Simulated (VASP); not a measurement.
All values below come from HSE06 screened hybrid, VASP's PBE PAW potentials (set 64) (plane waves; VASP).

VASP ran on this input.

POSCAR:
```
Ti24HO47
18.6280220
  0.4999999877   0.0000000000   0.0000000000
  0.0000000000   0.4999999877   0.0000000000
  0.0000000000   0.0000000000   0.4782451813
Ti O H
24 47 1
Cartesian
  0.1285858139   0.1242540994   0.4761463166
  0.4999043275   0.0056330143   0.0781743768
  0.1289928613   0.1254389472   0.1572529554
  0.0006738505   0.0056834390   0.2395788639
  0.1291140716   0.1252248029   0.3168823206
  0.0057876581   0.4993666156   0.3980672133
  0.1240448179   0.3740808245   0.4756021852
  0.0009602007   0.2477408296   0.0759544084
  0.1177267623   0.3800001019   0.1573294128
  0.4993570577   0.2468643190   0.2352813521
  0.1242645485   0.3735828370   0.3151990993
  0.0005153630   0.2477628009   0.3946932844
  0.3753072919   0.1229602597   0.4738635491
  0.2497168450   0.4964472732   0.0761623547
  0.3730452449   0.1240855436   0.1549886576
  0.2503478760   0.4980153543   0.2352473957
  0.3759830956   0.1220707698   0.3155601297
  0.2501240995   0.4971986053   0.3947921065
  0.3788185596   0.3747333114   0.4763039288
  0.2559116888   0.2491013262   0.0763293836
  0.3788284488   0.3748787728   0.1575065428
  0.2568226719   0.2484001007   0.2433772691
  0.3785669042   0.3747150164   0.3167303509
  0.2491074571   0.2562743862   0.3988922576
  0.1728732528   0.1756247067   0.0810253122
  0.0750141584   0.0765371236   0.0814743750
  0.1999501381   0.0489071617   0.0021080143
  0.0479239739   0.2004030512   0.0006282553
  0.1726818858   0.1758389779   0.2397154526
  0.0751710678   0.0763722082   0.2408217866
  0.1997713152   0.0490120964   0.1612324477
  0.0473870883   0.2000408416   0.1602607480
  0.1729554255   0.1742948451   0.3995848063
  0.0754170756   0.0760186902   0.3999683281
  0.2001001363   0.0491284785   0.3203388950
  0.0480856350   0.2007126550   0.3196096025
  0.1742910467   0.4221081026   0.0822685565
  0.0771434938   0.3243813931   0.0818662139
  0.2004009196   0.2992080923   0.0024805623
  0.0481244205   0.4509584609   0.0021629677
  0.1740191754   0.4221566629   0.2393175923
  0.0770207146   0.3246056794   0.2392778538
  0.0466757325   0.4519236489   0.1602792038
  0.1734065994   0.4233021715   0.4000043855
  0.0758734019   0.3254203632   0.3998010207
  0.2004200328   0.2989851846   0.3185719265
  0.0483676951   0.4506172052   0.3187562971
  0.4222491171   0.1744516014   0.0814431643
  0.3244798869   0.0764513433   0.0805320455
  0.4504471550   0.0489433355   0.0000267685
  0.2984430609   0.2017029966   0.4776116316
  0.4222575842   0.1743792468   0.2405400808
  0.3246049413   0.0765850847   0.2406133415
  0.4494670956   0.0493188125   0.1603739244
  0.2954453026   0.2024263293   0.1603466693
  0.4231305655   0.1738197866   0.3996509339
  0.3251249576   0.0759782527   0.3994662189
  0.4507354067   0.0484699401   0.3206242440
  0.2983394505   0.2017476607   0.3218159313
  0.4227927988   0.4243491714   0.0804791436
  0.3239578671   0.3263788283   0.0824385773
  0.4504487116   0.2991638731   0.0020661181
  0.2983931904   0.4511319844   0.0006046807
  0.4229833175   0.4241620193   0.2403600205
  0.3238810882   0.3265638909   0.2397401812
  0.4508978943   0.2996913330   0.1611691576
  0.2989790041   0.4520242149   0.1602646175
  0.4232762912   0.4239765934   0.3993741342
  0.3249112250   0.3267020744   0.4002854397
  0.4503037844   0.2991338335   0.3203125916
  0.2982399143   0.4510486843   0.3195910765
  0.2023040573   0.2973955018   0.1602679791
```

### KPOINTS
```
Automatic mesh
0
Gamma
1 1 1
0 0 0
```

**INCAR**
```
EDIFF = 1E-5
NELMIN = 4
ENCUT = 400   # plane-wave cut-off (eV)
LHFCALC = .TRUE.
SYSTEM = Ti24HO47
LREAL = Auto
LCHARG = .FALSE.
PRECFOCK = Fast
AEXX = 0.25
LMAXMIX = 4   # l cut-off of mixed one-centre charges
ISMEAR = 0   # Gaussian
SIGMA = 0.05   # width (eV)
NELM = 50
PREC = Normal
LASPH = .TRUE.   # aspherical one-centre terms
ISIF = 0
HFSCREEN = 0.2
ALGO = Normal
NELECT = 378.0
GGA = PE   # PBE
LWAVE = .FALSE.
ISYM = 0
```

POTCAR, in this order: Ti O H (PBE.64 set). Program: vasp_gam. Read from the step before: WAVECAR.

The resulting files:

File OUTCAR:
```
 ion  position               nearest neighbor table
   1  0.257  0.249  0.996-  33 1.89  27 1.93  34 1.95  25 2.00  26 2.05  28 2.07   5 2.97   3 2.97
 Subroutine IBZKPT returns following result:
 Found      1 irreducible k-points:

 Following reciprocal coordinates:
            Coordinates               Weight
  0.000000  0.000000  0.000000      1.000000
 Subroutine IBZKPT_HF returns following result:
   k-points           NKPTS =      1   k-points in BZ     NKDIM =      1   number of bands    NBANDS=    228
   number of dos      NEDOS =    301   number of ions     NIONS =     72
   total plane-waves  NPLWV = 110592
   dimension x,y,z NGX =    48 NGY =   48 NGZ =   48
   dimension x,y,z NGXF=    96 NGYF=   96 NGZF=   96
   ions per type =              24  47   1
   PREC   = normal    normal or accurate (medium, high low for compatibility)
   ISTART =      1    job   : 0-new  1-cont  2-samecut
   ICHARG =      0    charge: 1-file 2-atom 10-const
   ISPIN  =      1    spin polarized calculation?
   LNONCOLLINEAR =      F non collinear calculations
   LSORBIT =      F    spin-orbit coupling
   INIWAV =      1    electr: 0-lowe 1-rand  2-diag
   ENCUT  =  400.0 eV  29.40 Ry    5.42 a.u.  15.19 15.19 14.53*2*pi/ulx,y,z
   NELM   =     50;   NELMIN=  4; NELMDL=  0     # of ELM steps
   EDIFF  = 0.1E-04   stopping-criterion for ELM
   LREAL  =      T    real-space projection
   NLSPLINE    = F    spline interpolate recip. space projectors
   LMAXMIX     =    4 max onsite mixed and CHGCAR
   VOSKOWN=      0    Vosko Wilk Nusair interpolation
   EDIFFG = 0.1E-03   stopping-criterion for IOM
   NSW    =      0    number of steps for IOM
   NBLOCK =      1;   KBLOCK =      1    inner block; outer block
   IBRION =     -1    ionic relax: 0-MD 1-quasi-New 2-CG
   NFREE  =      0    steps in history (QN), initial steepest desc. (CG)
   ISIF   =      0    stress and relaxation
   ISYM   =      0    0-nonsym 1-usesym 2-fastsym
   TEIN   =    0.0    initial temperature
   TEBEG  =    0.0;   TEEND  =   0.0 temperature during run
   SMASS  =  -3.00    Nose mass-parameter (am)
   PSTRESS=    0.0 pullay stress
...
```

### OSZICAR
```
       N       E                     dE             d eps       ncg     rms          rms(c)
DAV:   1    -0.781156809091E+03   -0.78116E+03   -0.62061E+01   456   0.263E+01    0.215E+01
DAV:   2    -0.777064944214E+03    0.40919E+01   -0.13828E+01   480   0.111E+01    0.594E+00
DAV:   3    -0.777447220423E+03   -0.38228E+00   -0.38935E+00   556   0.519E+00    0.361E+00
DAV:   4    -0.777233169889E+03    0.21405E+00   -0.91588E-01   584   0.238E+00    0.896E-01
DAV:   5    -0.777269381640E+03   -0.36212E-01   -0.16705E-01   536   0.887E-01    0.745E-01
DAV:   6    -0.777257833913E+03    0.11548E-01   -0.56827E-02   528   0.691E-01    0.294E-01
DAV:   7    -0.777259988239E+03   -0.21543E-02   -0.69940E-03   648   0.201E-01    0.266E-01
DAV:   8    -0.777259311117E+03    0.67712E-03   -0.47972E-03   616   0.178E-01    0.754E-02
DAV:   9    -0.777259397444E+03   -0.86327E-04   -0.28612E-04   564   0.503E-02    0.511E-02
DAV:  10    -0.777259374631E+03    0.22813E-04   -0.38793E-04   652   0.493E-02    0.402E-02
DAV:  11    -0.777259377354E+03   -0.27224E-05   -0.17809E-05   316   0.186E-02
   1 F= -.77725938E+03 E0= -.77725938E+03  d E =-.465056E-18
```

### OUTCAR
```
------------------------ aborting loop because EDIFF is reached ----------------------------------------
  volume of cell :      772.84
      direct lattice vectors                 reciprocal lattice vectors
     9.314010771  0.000000000  0.000000000     0.107365132  0.000000000  0.000000000
     0.000000000  9.314010771  0.000000000     0.000000000  0.107365132  0.000000000
     0.000000000  0.000000000  8.908761759     0.000000000  0.000000000  0.112249045
 POSITION                                       TOTAL-FORCE (eV/Angst)
 -----------------------------------------------------------------------------------
      2.39530      2.31461      8.86966         0.013719     -0.020695     -0.077683
      9.31223      0.10493      1.45623         0.023037      0.023382     -0.050799
      2.40288      2.33668      2.92931         0.000471     -0.001199     -0.057903
      0.01255      0.10587      4.46288         0.024473      0.035350      0.046925
      2.40514      2.33269      5.90289         0.022746     -0.035142      0.001509
      0.10781      9.30221      7.41520         0.006075      0.026695     -0.003795
      2.31071      6.96839      8.85953         0.029441     -0.056582     -0.029287
      0.01789      4.61492      1.41488        -0.028451     -0.020414     -0.058510
      2.19302      7.07865      2.93074        -0.280247      0.259527     -0.047407
      9.30203      4.59859      4.38283        -0.036049     -0.028620     -0.073480
      2.31480      6.95911      5.87154         0.031783     -0.034248     -0.058656
      0.00960      4.61533      7.35236        -0.022638     -0.032850     -0.059376
      6.99123      2.29051      8.82714         0.000643     -0.009150     -0.105373
      4.65173      9.24783      1.41875         0.010464     -0.008968     -0.074075
      6.94910      2.31147      2.88713         0.047029     -0.042628     -0.092807
      4.66349      9.27704      4.38219         0.015910      0.001234     -0.041643
      7.00382      2.27394      5.87826         0.006422     -0.022679     -0.008489
      4.65932      9.26183      7.35420        -0.016401     -0.007225     -0.070679
      7.05664      6.98054      8.87260         0.038673      0.007643     -0.075933
      4.76713      4.64026      1.42187         0.158651     -0.075084     -0.183324
      7.05682      6.98325      2.93404         0.002697     -0.016743     -0.050593
      4.78410      4.62720      4.53364         0.170365     -0.078090      0.203252
      7.05195      6.98020      5.90006         0.047911      0.027941     -0.040424
      4.64038      4.77388      7.43057         0.066552      0.021089      0.036364
      3.22029      3.27154      1.50934        -0.132098     -0.249697      0.044911
      1.39737      1.42574      1.51771         0.104356      0.074407     -0.008580
      3.72468      0.91104      0.03927         0.106204     -0.102572      0.015334
      0.89273      3.73311      0.01170        -0.191886      0.234979      0.067935
      3.21672      3.27553      4.46542        -0.114006     -0.245117      0.010604
      1.40029      1.42266      4.48603         0.075827      0.062423      0.014088
      3.72134      0.91300      3.00344         0.123481     -0.095133      0.019880
      0.88273      3.72637      2.98534        -0.167860      0.218953      0.064050
      3.22182      3.24677      7.44347        -0.169696     -0.197677      0.021472
      1.40487      1.41608      7.45062         0.138267      0.041508      0.022602
      3.72747      0.91517      5.96728         0.109371     -0.098470      0.005956
      0.89574      3.73888      5.95369        -0.194537      0.219215      0.063674
      3.24670      7.86304      1.53250        -0.189363     -0.097194      0.012817
      1.43703      6.04258      1.52501         0.120258      0.227918      0.021260
      3.73307      5.57365      0.04621         0.180941     -0.173220     -0.104593
      0.89646      8.40046      0.04029        -0.138129      0.184030     -0.067676
      3.24163      7.86394      4.45801        -0.199922     -0.137237      0.006047
      1.43474      6.04676      4.45727         0.178272      0.251537      0.002252
      0.86948      8.41844      2.98568         0.060084     -0.015551     -0.011370
      3.23022      7.88528      7.45129        -0.168179     -0.169129      0.025674
      1.41337      6.06194      7.44750         0.199490      0.207872      0.025844
      3.73343      5.56950      5.93436         0.181067     -0.151960      0.091317
      0.90099      8.39411      5.93780        -0.149901      0.208678      0.072087
      7.86567      3.24969      1.51713        -0.155731     -0.204691      0.029801
      6.04442      1.42414      1.50015         0.232165      0.202808      0.068099
      8.39094      0.91172      0.00050         0.177260     -0.143154      0.125931
      5.55940      3.75733      8.89696        -0.228839      0.240608      0.193058
      7.86582      3.24834      4.48079        -0.115848     -0.171356      0.028039
      6.04675      1.42663      4.48215         0.200548      0.158613      0.012611
      8.37268      0.91871      2.98745         0.175303     -0.129836      0.003959
      5.50356      3.77080      2.98694        -0.056484      0.105592      0.003664
      7.88209      3.23792      7.44471        -0.136432     -0.192891      0.038658
      6.05643      1.41532      7.44127         0.220489      0.170521      0.038496
      8.39631      0.90290      5.97260         0.150279     -0.109226     -0.128701
      5.55747      3.75816      5.99479        -0.217216      0.240519     -0.237157
      7.87579      7.90479      1.49917        -0.154007     -0.202907      0.015974
      6.03469      6.07979      1.53567         0.144736      0.050645     -0.012185
      8.39097      5.57283      0.03849         0.124424     -0.098103      0.011271
      5.55847      8.40370      0.01126        -0.220541      0.209055      0.072735
      7.87934      7.90130      4.47743        -0.185356     -0.219952      0.033386
      6.03326      6.08324      4.46589         0.140248      0.022867      0.056377
      8.39934      5.58266      3.00226         0.110258     -0.124128      0.028552
      5.56939      8.42032      2.98541        -0.228728      0.206488      0.052160
      7.88480      7.89785      7.43955        -0.134571     -0.226882      0.041959
      6.05245      6.08581      7.45653         0.081916      0.064880      0.004039
      8.38827      5.57227      5.96679         0.126850     -0.113459      0.010473
      5.55562      8.40214      5.95335        -0.218417      0.213008      0.056555
      3.76852      5.53989      2.98548         0.072379     -0.060127      0.008845
 -----------------------------------------------------------------------------------
    total drift:                                0.235891     -0.069070     -0.449913
  FREE ENERGIE OF THE ION-ELECTRON SYSTEM (eV)
  ---------------------------------------------------
  free  energy   TOTEN  =      -777.2593773537 eV

  energy  without entropy=     -777.2593773537  energy(sigma->0) =     -777.25937735

  exchange ACFDT corr.  =         0.00000000  see jH, gK, PRB 81, 115126
```
(Selected blocks of OUTCAR.)

This is a single-point run at fixed geometry: the electronic loop converged, but the atoms were not relaxed at this level, and forces of up to 0.40 eV/Å remain. The cell is charged, with a uniform compensating background. The supercell is sampled at Γ alone, which is coarse: total energies, pressure and levels can be off, energies of defects by several tenths of an eV.

The cell is a supercell of rutile TiO2 with a defect: one H in place of one O (H_O2), charge +1. The cell's shape comes from a PBE relaxation. The run is not spin-polarised, so no state with unpaired spins was tried.
